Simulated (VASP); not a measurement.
A VASP calculation is set up with these files.

**POSCAR**
```
GaN
1
    0.0000000000     2.3052000000     2.3052000000
    2.3052000000     0.0000000000     2.3052000000
    2.3052000000     2.3052000000     0.0000000000
Ga N
1 1
Direct
  0.0000000000   0.0000000000   0.0000000000
  0.2500000000   0.2500000000   0.2500000000
```

### KPOINTS
```
Automatic mesh
0
Gamma
8 8 8
0 0 0
```

### INCAR
```
SYSTEM = GaN
PREC = Accurate
ENCUT = 520
EDIFF = 1E-6
NELM = 100
ALGO = Normal
LREAL = .FALSE.
LASPH = .TRUE.
ISMEAR = 0
SIGMA = 0.05
GGA = PE
LMAXMIX = 4
LWAVE = .FALSE.
LCHARG = .FALSE.
ISIF = 2
LSORBIT = .TRUE.
MAGMOM = 0 0 0 0 0 0
GGA_COMPAT = .FALSE.
```

POTCAR, in this order: Ga_d N (PBE.64 set). Program: vasp_std.

The run wrote:

**standard output**
```
 POSCAR found type information on POSCAR GaN
 POSCAR found :  2 types and       2 ions
 Reading from existing POTCAR

 -----------------------------------------------------------------------------
|                                                                             |
|     EEEEEEE  RRRRRR   RRRRRR   OOOOOOO  RRRRRR      ###     ###     ###     |
|     E        R     R  R     R  O     O  R     R     ###     ###     ###     |
|     E        R     R  R     R  O     O  R     R     ###     ###     ###     |
|     EEEEE    RRRRRR   RRRRRR   O     O  RRRRRR       #       #       #      |
|     E        R   R    R   R    O     O  R   R                               |
|     E        R    R   R    R   O     O  R    R      ###     ###     ###     |
|     EEEEEEE  R     R  R     R  OOOOOOO  R     R     ###     ###     ###     |
|                                                                             |
|     ERROR: Noncollinear calculations require that VASP is compiled          |
|     without the flag -DNGXhalf and-DNGZhalf.                                |
|     You probably tried to run a noncollinear calculation                    |
|     (LNONCOLLINEAR=T) with the executable vasp_std. Use vasp_ncl            |
|     instead!                                                                |
|                                                                             |
|       ---->  I REFUSE TO CONTINUE WITH THIS SICK JOB ... BYE!!! <----       |
|                                                                             |
 -----------------------------------------------------------------------------
```

Question: From input and log, find the fault in this run and mend it.

Answer: The cause: LSORBIT needs the non-collinear program vasp_ncl. VASP stops with an error: ERROR: Noncollinear calculations require that VASP is compiled without the flag -DNGXhalf and-DNGZhalf. You probably tried to run a noncollinear calculation (LNONCOLLINEAR=T) with the executable vasp_std. Use vasp_ncl instead! ----> I REFUSE TO CONTINUE WITH THIS SICK JOB ... BYE!!! <---- To mend it, run vasp_ncl.

The mended run (PBE GGA with spin-orbit coupling, plane waves, VASP's PBE PAW potentials (set 64)) converges, and its OSZICAR ends with
```
   1 F= -.12139321E+02 E0= -.12139321E+02  d E =-.917805E-19  mag=    -0.0000    -0.0000     0.0000
```

The compound is GaN in the zinc blende structure, a metastable form; wurtzite is the usual one. The cell was not relaxed at this level.
